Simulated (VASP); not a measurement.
Level of theory: PBE GGA, VASP's PBE PAW potentials (set 64) (plane waves; VASP).

VASP ran on this input.

**KPOINTS**
```
kpoints
0
Gamma
 8 8 8
```

**INCAR**
```
ALGO=Normal
EDIFF=1E-6
EDIFFG=-0.02
ENCUT=500
GGA=PE
IBRION=2
ISIF=3
ISMEAR=0
LASPH=.True.
LCHARG=.False.
LMAXMIX=4
LREAL=.False.
LWAVE=.False.
NELM=100
NSW=40
PREC=Accurate
PSTRESS=200
SIGMA=0.05
SYSTEM=CuI
```

**POSCAR**
```
CuI
1.0
  0.0000000000   2.7875484907   2.7875484907
  2.7875484907   0.0000000000   2.7875484907
  2.7875484907   2.7875484907   0.0000000000
Cu I
1 1
Cart
  2.7875484907   0.0000000000   2.7875484907
  1.3937742453   1.3937742453   1.3937742453
```

POTCAR, in this order: Cu I (PBE.64 set). Program: vasp_std.

Output of the run:

OSZICAR:
```
       N       E                     dE             d eps       ncg     rms          rms(c)
DAV:   1     0.108144541679E+03    0.10814E+03   -0.82690E+03   759   0.155E+03
DAV:   2     0.218469406231E+01   -0.10596E+03   -0.10031E+03   759   0.276E+02
DAV:   3    -0.513043504646E+01   -0.73151E+01   -0.72224E+01  1019   0.851E+01
DAV:   4    -0.535509452352E+01   -0.22466E+00   -0.22455E+00   937   0.130E+01
DAV:   5    -0.536004341759E+01   -0.49489E-02   -0.49488E-02  1068   0.193E+00    0.770E+00
DAV:   6    -0.521924720194E+01    0.14080E+00   -0.59682E+00   794   0.797E+01    0.500E+00
DAV:   7    -0.495027038324E+01    0.26898E+00   -0.13882E+00   879   0.470E+01    0.263E+00
DAV:   8    -0.495044492260E+01   -0.17454E-03   -0.77240E-02  1124   0.513E+00    0.661E-01
DAV:   9    -0.494423318572E+01    0.62117E-02   -0.29954E-02   894   0.618E+00    0.139E-01
DAV:  10    -0.494448216040E+01   -0.24897E-03   -0.14862E-03  1165   0.510E-01    0.867E-02
DAV:  11    -0.494454919143E+01   -0.67031E-04   -0.47946E-04   952   0.773E-01    0.605E-02
DAV:  12    -0.494453597992E+01    0.13212E-04   -0.74098E-05   942   0.279E-01    0.197E-02
DAV:  13    -0.494453592741E+01    0.52502E-07   -0.77596E-06  1163   0.744E-02
   1 F= 0.46321526E+00 E0= 0.46321526E+00  d E =0.463215E+00
```

**OUTCAR**
```
------------------------ aborting loop because EDIFF is reached ----------------------------------------
  FORCE on cell =-STRESS in cart. coord.  units (eV):
  Direction    XX          YY          ZZ          XY          YZ          ZX
  --------------------------------------------------------------------------------------
  Total        5.4050529      5.4050529      5.4050529      0.0000000     -0.0000000      0.0000000
  in kB      199.9002053    199.9002053    199.9002053      0.0000000     -0.0000000      0.0000000
  external PRESSURE =      -0.0997947 kB  Pullay stress =     200.0000000 kB
  volume of cell :       43.32
      direct lattice vectors                 reciprocal lattice vectors
     0.000000000  2.787548491  2.787548491    -0.179369077  0.179369077  0.179369077
     2.787548491  0.000000000  2.787548491     0.179369077 -0.179369077  0.179369077
     2.787548491  2.787548491  0.000000000     0.179369077  0.179369077 -0.179369077
  FREE ENERGIE OF THE ION-ELECTRON SYSTEM (eV)
  ---------------------------------------------------
  free  energy   TOTEN  =        -4.9445359274 eV

  energy  without entropy=       -4.9445359274  energy(sigma->0) =       -4.94453593
  enthalpy is  TOTEN    =         0.4632152626 eV   P V=        5.4077511901

 reached required accuracy - stopping structural energy minimisation
```
(Selected blocks of OUTCAR.)

### OUTCAR
```
 val. band max:        7.5784502596   @ k =   0.0000   0.0000   0.0000

 cond. band min:       9.5344389683   @ k =   0.0000   0.0000   0.0000


 Fermi energy:         7.7836236379

 k-point     1 :       0.0000    0.0000    0.0000
  band No.  band energies     occupation
      1      -8.0548      2.00000
      2       2.5419      2.00000
      3       2.5419      2.00000
      4       2.5419      2.00000
      5       4.4097      2.00000
      6       4.4097      2.00000
      7       7.5784      2.00000
      8       7.5785      2.00000
      9       7.5785      2.00000
     10       9.5344      0.00000
     11      12.0950      0.00000
     12      12.0950      0.00000
     13      12.0950      0.00000

 k-point     2 :       0.1250    0.0000    0.0000
  band No.  band energies     occupation
      1      -7.9305      2.00000
      2       2.2507      2.00000
      3       2.5605      2.00000
      4       2.5605      2.00000
      5       4.3983      2.00000
      6       4.3983      2.00000
      7       6.5974      2.00000
      8       7.3673      2.00000
      9       7.3673      2.00000
     10      10.2049      0.00000
     11      12.2861      0.00000
     12      12.4066      0.00000
     13      12.4066      0.00000

 k-point     3 :       0.2500    0.0000    0.0000
  band No.  band energies     occupation
      1      -7.6017      2.00000
      2       1.4733      2.00000
      3       2.5999      2.00000
      4       2.5999      2.00000
      5       4.3906      2.00000
      6       4.3906      2.00000
      7       5.4156      2.00000
      8       6.9288      2.00000
      9       6.9288      2.00000
     10      10.2425      0.00000
     11      12.8344      0.00000
     12      12.8344      0.00000
     13      13.7294      0.00000

 k-point     4 :       0.3750    0.0000    0.0000
  band No.  band energies     occupation
      1      -7.2191      2.00000
      2       0.6039      2.00000
      3       2.6290      2.00000
...
```

Unless said otherwise, spin-orbit coupling is left out, though it shifts the bands of the heavy elements here.

The compound is CuI in the zinc blende structure. It was relaxed first under an external pressure of 20 GPa. The zinc blende structure was kept throughout, though real CuI changes to other phases well below this pressure, so the compressed cell is hypothetical.
